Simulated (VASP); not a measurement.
The system is CaAu2.

```xyz
3
Lattice="3.8066 0.0000 0.0000 0.0000 3.8066 0.0000 0.0000 0.0000 4.9919" Properties=species:S:1:pos:R:3 pbc="T T T"
Ca    0.0000    0.0000    0.0000
Au    1.9033    1.9033    2.4959
Au    0.0000    0.0000    2.4959
```

The cell was built by a generator and needn't be a form met in nature.

The cell isn't the ideal one: random cell by space group and Wyckoff sites (P4/mmm, No. 123).

```yaml
Program: VASP 6.6.1
Task: relaxation of cell and atoms
Functional: PBE
Potentials_or_basis: VASP PAW PBE potentials, release 64 (Ca_sv, Au)
Cutoff: 600 eV
k_mesh: 4 × 4 × 4
Occupations: gaussian, width 0.1 eV
Spin: no spin polarisation
```

At the start: pressure 9.0 GPa; volume 24.11 Å³/atom.

Question: Where does the relaxation end?

Answer: Over 6 steps the energy falls by 140.1 meV/atom and the volume is 27.12 Å³/atom (+12.5 %); space group P4/mmm (No. 123, to 0.05 Å).

Step by step:
| step | energy change (eV) | largest force (eV/Å) | pressure (GPa) | volume (Å³) |
| --- | --- | --- | --- | --- |
| 1 | 0.0000 | 0.0000 | 8.96 | 72.33 |
| 2 | -0.3534 | 0.0000 | -3.49 | 87.10 |
| 3 | -0.3954 | 0.0000 | -1.12 | 82.64 |
| 4 | -0.3955 | 0.0000 | -1.29 | 82.93 |
| 5 | -0.4194 | 0.0000 | 0.33 | 81.10 |
| 6 | -0.4202 | 0.0000 | 0.07 | 81.35 |

Final structure:
```
Ca Au
1.0
     3.82812    0.00000    0.00000
     0.00000    3.82812    0.00000
     0.00000    0.00000    5.55151
Ca Au
1 2
Direct
  0.00000 0.00000 0.00000
  0.50000 0.50000 0.50000
  0.00000 0.00000 0.50000
```

Caveat: the k mesh is coarse (spacing up to 0.41 Å⁻¹), so the values aren't converged.

Cost: the PBE cell relaxation behind this (3 atoms in its input) needed 92 s of wall time on one MPI rank of AMD EPYC 9R45 (Zen 5). Command: `mpirun -np 1 vasp_std > vasp.out`. The host was shared with other jobs.
